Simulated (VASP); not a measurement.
Consider the following.

```yaml
crystal:
  lattice:
    - [3.69037, 0.00000, 0.00000]
    - [0.00000, 3.69037, 0.00000]
    - [0.00000, 0.00000, 3.69037]
  atoms:
    - { symbol: Tl, position: [0.00000, 0.00000, 0.00000] }
    - { symbol: Cl, position: [0.50000, 0.50000, 0.50000] }
```

These are PBEsol GGA, VASP's PBE PAW potentials (set 64) (plane waves; VASP) values and carry that method's errors. Numerical set-up: 520 eV cut-off, 7×7×7 Γ-centred mesh, Gaussian smearing of 0.050 eV, potentials Tl_d Cl.

The job: TlCl (CsCl type), 2 atoms, PBEsol, static run, 520 eV, 7×7×7 Γ-centred mesh. Roughly how much core time does it take on a busy server core?

About 6 core-seconds (one run on a shared machine, a rough figure). It had 20 irreducible k-points, 14 bands, up to 1370 plane waves and 13 electronic steps.

The compound is TlCl in the CsCl type structure. This cell is one point of a volume scan, at 0.94 of the reference volume.
